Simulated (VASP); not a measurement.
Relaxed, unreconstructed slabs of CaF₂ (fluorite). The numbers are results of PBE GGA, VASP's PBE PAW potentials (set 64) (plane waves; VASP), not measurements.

Slab and bulk use different k-meshes, so the surface energy is good to a few per cent at best.

Q: Order the faces (110) [24 atoms], (111) [15 atoms] by surface energy, lowest first.

A: (111) [15 atoms] (0.38 J/m²), (110) [24 atoms] (0.60 J/m²)

Runs of the series that failed, ran out of time, didn't relax or are held back are left out, and each face is given by its thickest slab.

The cell is a thin slab with vacuum, built from CaF2 (fluorite).
